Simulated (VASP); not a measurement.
Level of theory: PBE GGA, VASP's PBE PAW potentials (set 64) (plane waves; VASP).

The input files of a VASP run:

### KPOINTS
```
Automatic mesh
0
Gamma
13 13 13
0 0 0
```

File POSCAR:
```
Ba
1.0
 -1.9591238732   1.9591238732   1.9591238732
  1.9591238732  -1.9591238732   1.9591238732
  1.9591238732   1.9591238732  -1.9591238732
Ba
1
Cart
  0.0000000000   0.0000000000   0.0000000000
```

**INCAR**
```
ALGO=Normal
EDIFF=1E-6
EDIFFG=-0.02
ENCUT=500
GGA=PE
IBRION=2
ISIF=3
ISMEAR=1
LASPH=.True.
LCHARG=.False.
LMAXMIX=4
LREAL=.False.
LWAVE=.False.
NELM=100
NSW=40
PREC=Accurate
PSTRESS=300
SIGMA=0.1
SYSTEM=Ba
```

POTCAR, in this order: Ba_sv (PBE.64 set). Program: vasp_std.

Output of the run:

OUTCAR:
```
 ion  position               nearest neighbor table
   1  0.000  0.000  0.000-
  LATTYP: Found a body centered cubic cell.
 ALAT       =     3.9182477464
 Subroutine PRICEL returns:
 Original cell was already a primitive cell.
 Subroutine GETGRP returns: Found 48 space group operations
The static configuration has the point symmetry O_h .
The dynamic configuration has the point symmetry O_h .
 Subroutine INISYM returns: Found 48 space group operations
 Subroutine IBZKPT returns following result:
 Found     84 irreducible k-points:

 Following reciprocal coordinates:
            Coordinates               Weight
  0.000000  0.000000  0.000000      1.000000
  0.076923  0.000000  0.000000     12.000000
  0.153846  0.000000  0.000000     12.000000
  0.230769  0.000000  0.000000     12.000000
  0.307692  0.000000  0.000000     12.000000
  0.384615  0.000000  0.000000     12.000000
  0.461538  0.000000  0.000000     12.000000
  0.076923  0.076923  0.000000     24.000000
  0.153846  0.076923 -0.000000     48.000000
  0.230769  0.076923 -0.000000     48.000000
...
```

File OSZICAR:
```
       N       E                     dE             d eps       ncg     rms          rms(c)
DAV:   1     0.470781506757E+02    0.47078E+02   -0.51541E+03  1512   0.990E+02
DAV:   2     0.206047069876E+00   -0.46872E+02   -0.45902E+02  1978   0.156E+02
DAV:   3    -0.829033870218E+00   -0.10351E+01   -0.10256E+01  1808   0.249E+01
DAV:   4    -0.842413482733E+00   -0.13380E-01   -0.13368E-01  2116   0.246E+00
DAV:   5    -0.842563012711E+00   -0.14953E-03   -0.14951E-03  1894   0.185E-01    0.682E+00
DAV:   6    -0.736761975159E+00    0.10580E+00   -0.11333E-01  1750   0.260E+00    0.364E+00
DAV:   7    -0.698894181000E+00    0.37868E-01   -0.11770E-01  2101   0.257E+00    0.298E-01
DAV:   8    -0.698725911218E+00    0.16827E-03   -0.21752E-03  2035   0.402E-01    0.396E-02
DAV:   9    -0.698694035473E+00    0.31876E-04   -0.58864E-05  1755   0.612E-02    0.145E-02
DAV:  10    -0.698687604413E+00    0.64311E-05   -0.39929E-06  2056   0.250E-02    0.102E-03
DAV:  11    -0.698687716592E+00   -0.11218E-06   -0.37072E-08   882   0.168E-03
   1 F= 0.49332307E+01 E0= 0.49331838E+01  d E =0.493323E+01
       N       E                     dE             d eps       ncg     rms          rms(c)
DAV:   1    -0.440419539364E+01   -0.37055E+01   -0.15474E+02  1572   0.107E+02    0.173E+01
DAV:   2    -0.253987363341E+00    0.41502E+01   -0.53467E+00  1619   0.198E+01    0.586E+00
DAV:   3     0.781857695545E+00    0.10358E+01   -0.45860E+00  2119   0.158E+01    0.265E+00
DAV:   4     0.740082255697E+00   -0.41775E-01   -0.48585E-02  1910   0.195E+00    0.660E-01
DAV:   5     0.727395961793E+00   -0.12686E-01   -0.33573E-02  2197   0.135E+00    0.191E-01
DAV:   6     0.726474989265E+00   -0.92097E-03   -0.31167E-03  2109   0.680E-01    0.995E-02
DAV:   7     0.726400772315E+00   -0.74217E-04   -0.25293E-04  2085   0.150E-01    0.179E-02
DAV:   8     0.726392651469E+00   -0.81208E-05   -0.93279E-06  1632   0.325E-02    0.681E-03
DAV:   9     0.726392518526E+00   -0.13294E-06   -0.93929E-07  1394   0.849E-03
   2 F= 0.49630005E+01 E0= 0.49635407E+01  d E =0.297698E-01
       N       E                     dE             d eps       ncg     rms          rms(c)
DAV:   1    -0.129416860207E+01   -0.20206E+01   -0.33061E+01  1519   0.473E+01    0.782E+00
DAV:   2    -0.384265832588E+00    0.90990E+00   -0.20516E+00  1634   0.131E+01    0.327E+00
DAV:   3    -0.858781686682E-01    0.29839E+00   -0.14642E+00  1880   0.892E+00    0.123E+00
DAV:   4    -0.915970891867E-01   -0.57189E-02   -0.21185E-02  1559   0.149E+00    0.633E-01
DAV:   5    -0.101796800364E+00   -0.10200E-01   -0.58647E-03  2191   0.504E-01    0.247E-01
DAV:   6    -0.102512719150E+00   -0.71592E-03   -0.27069E-04  2203   0.164E-01    0.128E-01
DAV:   7    -0.102627562721E+00   -0.11484E-03   -0.25960E-04  1598   0.219E-01    0.159E-02
DAV:   8    -0.102629961250E+00   -0.23985E-05   -0.58922E-06  2215   0.272E-02    0.933E-03
DAV:   9    -0.102630050461E+00   -0.89211E-07   -0.23551E-06  1546   0.198E-02
   3 F= 0.48003013E+01 E0= 0.48012941E+01  d E =-.132929E+00
       N       E                     dE             d eps       ncg     rms          rms(c)
DAV:   1    -0.803793250285E-01    0.22251E-01   -0.41780E-02  1516   0.170E+00    0.286E-01
DAV:   2    -0.791098703326E-01    0.12695E-02   -0.21133E-03  1585   0.429E-01    0.109E-01
DAV:   3    -0.787529561326E-01    0.35691E-03   -0.15125E-03  1950   0.288E-01    0.400E-02
DAV:   4    -0.787703308094E-01   -0.17375E-04   -0.21933E-05  1582   0.450E-02    0.164E-02
DAV:   5    -0.787837375455E-01   -0.13407E-04   -0.12586E-05  2132   0.239E-02    0.554E-03
DAV:   6    -0.787850935205E-01   -0.13560E-05   -0.59222E-07   844   0.102E-02    0.109E-03
DAV:   7    -0.787849513505E-01    0.14217E-06   -0.68122E-08   762   0.314E-03
   4 F= 0.47999588E+01 E0= 0.48008828E+01  d E =-.133272E+00
       N       E                     dE             d eps       ncg     rms          rms(c)
DAV:   1    -0.556123450665E-01    0.23173E-01   -0.44744E-02  1516   0.176E+00    0.290E-01
DAV:   2    -0.542852256912E-01    0.13271E-02   -0.22509E-03  1582   0.443E-01    0.110E-01
DAV:   3    -0.539154180990E-01    0.36981E-03   -0.16005E-03  1957   0.296E-01    0.410E-02
DAV:   4    -0.539333672187E-01   -0.17949E-04   -0.21735E-05  1591   0.445E-02    0.171E-02
DAV:   5    -0.539473857449E-01   -0.14019E-04   -0.13430E-05  2133   0.249E-02    0.543E-03
DAV:   6    -0.539487457091E-01   -0.13600E-05   -0.57822E-07   863   0.998E-03    0.118E-03
DAV:   7    -0.539486223005E-01    0.12341E-06   -0.81152E-08   762   0.346E-03
   5 F= 0.47998644E+01 E0= 0.48007029E+01  d E =-.133366E+00
```

OUTCAR:
```
------------------------ aborting loop because EDIFF is reached ----------------------------------------
  FORCE on cell =-STRESS in cart. coord.  units (eV):
  Direction    XX          YY          ZZ          XY          YZ          ZX
  --------------------------------------------------------------------------------------
  Total        4.8656748      4.8656748      4.8656748      0.0000000     -0.0000000      0.0000000
  in kB      300.7331446    300.7331446    300.7331446      0.0000000     -0.0000000      0.0000000
  external PRESSURE =       0.7331446 kB  Pullay stress =     300.0000000 kB
  volume of cell :       25.92
      direct lattice vectors                 reciprocal lattice vectors
    -1.864392978  1.864392978  1.864392978     0.000000000  0.268183803  0.268183803
     1.864392978 -1.864392978  1.864392978     0.268183803  0.000000000  0.268183803
     1.864392978  1.864392978 -1.864392978     0.268183803  0.268183803  0.000000000
 POSITION                                       TOTAL-FORCE (eV/Angst)
 -----------------------------------------------------------------------------------
      0.00000      0.00000     -0.00000        -0.000000      0.000000      0.000000
 -----------------------------------------------------------------------------------
    total drift:                                0.000000      0.000000      0.000000
  FREE ENERGIE OF THE ION-ELECTRON SYSTEM (eV)
  ---------------------------------------------------
  free  energy   TOTEN  =        -0.0539486223 eV

  energy  without entropy=       -0.0514330499  energy(sigma->0) =       -0.05311010
  enthalpy is  TOTEN    =         4.7998643634 eV   P V=        4.8538129857

 reached required accuracy - stopping structural energy minimisation
```
(Selected blocks of OUTCAR.)

**CONTCAR**
```
Ba
   1.00000000000000
    -1.8643929779046162    1.8643929779046162    1.8643929779046162
     1.8643929779046162   -1.8643929779046162    1.8643929779046162
     1.8643929779046162    1.8643929779046162   -1.8643929779046162
  Ba
     1
Direct
     0.0000000000000000    0.0000000000000000    0.0000000000000000
```

Energy and stress use the plane-wave basis of the starting cell.

The material is Ba in the bcc structure. This run relaxes it under an external pressure of 30 GPa, where bcc is a hypothetical phase: real barium leaves this structure at much lower pressure. Symmetry was kept, so distortions that lower it aren't found.
